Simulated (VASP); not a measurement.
An input for Quantum ESPRESSO's pw.x (written as the equivalent of a VASP run, and not itself run):

```
&CONTROL
  calculation = 'vc-relax'
  pseudo_dir = './pseudo'
  outdir = './out'
  tprnfor = .true.
  tstress = .true.
  nstep = 30
  forc_conv_thr = 0.00039
/
&SYSTEM
  ibrav = 0
  nat = 4
  ntyp = 2
  ecutwfc = 96
  occupations = 'smearing'
  smearing = 'methfessel-paxton'
  degauss = 0.00735
  input_dft = 'revpbe'
  nspin = 2
  starting_magnetization(1) = 0.32
  starting_magnetization(2) = -0.01
/
&ELECTRONS
  conv_thr = 7.3e-09
  electron_maxstep = 100
/
&IONS
/
&CELL
  cell_dofree = 'shape'
/
ATOMIC_SPECIES
  Mn 54.938 Mn.upf
  As 74.922 As.upf
CELL_PARAMETERS angstrom
     1.8476608   -3.2002419    0.0000000
     1.8476608    3.2002419    0.0000000
     0.0000000    0.0000000    5.4975380
ATOMIC_POSITIONS crystal
  Mn   1.0000000  0.0000000  0.5000000
  Mn   1.0000000  0.0000000  1.0000000
  As   0.3333330  0.6666670  0.2500000
  As   0.6666670  0.3333330  0.7500000
K_POINTS automatic
  9 9 6 0 0 0
```

### Question
Translate this input to VASP (INCAR, KPOINTS, POSCAR, choice of POTCAR).

### Answer
One answer among several that fit: 
### INCAR
```
# general
SYSTEM   =  MnAs
PREC     =  Accurate
ENCUT    =  520   # plane-wave cut-off (eV)
LREAL    =  .False.
LASPH    =  .True.   # aspherical one-centre terms

# electronic loop
EDIFF    =  1E-7
NELM     =  100
ALGO     =  Normal   # blocked Davidson
LMAXMIX  =  4

# smearing
ISMEAR   =  1   # Methfessel-Paxton
SIGMA    =  0.1   # width (eV)

# functional
GGA      =  RE   # revPBE

# spin
ISPIN    =  2   # spin-polarised
MAGMOM   =  3.2 3.2 -0.1 -0.1

# ions
IBRION   =  2   # conjugate gradients
NSW      =  30   # most ionic steps
ISIF     =  4   # ions and shape, fixed volume
EDIFFG   =  -0.01   # ionic stop

# output
LWAVE    =  .False.
LCHARG   =  .False.
LORBIT   =  10
```

File KPOINTS:
```
Automatic mesh
0
Gamma
9 9 6
0 0 0
```

File POSCAR:
```
MnAs
1
    1.8476608205    -3.2002419143     0.0000000000
    1.8476608205     3.2002419143     0.0000000000
    0.0000000000     0.0000000000     5.4975380372
Mn As
2 2
Direct
  1.0000000000   0.0000000000   0.5000000000
  1.0000000000   0.0000000000   1.0000000000
  0.3333330000   0.6666670000   0.2500000000
  0.6666670000   0.3333330000   0.7500000000
```

POTCAR, in this order: Mn_pv As (PBE.64 set). Program: vasp_std.

Limits of the translation: the potentials are each code's own (VASP's PAW set, PseudoDojo norm-conserving files in pw.x), so ENCUT and ecutwfc are chosen apart and not converted; conv_thr bounds pw.x's estimated SCF error, while EDIFF bounds the energy change between steps; starting_magnetization is a fraction of the valence charge and MAGMOM a moment in μB, so they match only roughly; forc_conv_thr acts on force components and is met together with etot_conv_thr.

The compound is MnAs in the NiAs type structure. This cell is one point of a volume scan, at 0.97 of the reference volume. Symmetry was kept, so distortions that lower it aren't found.
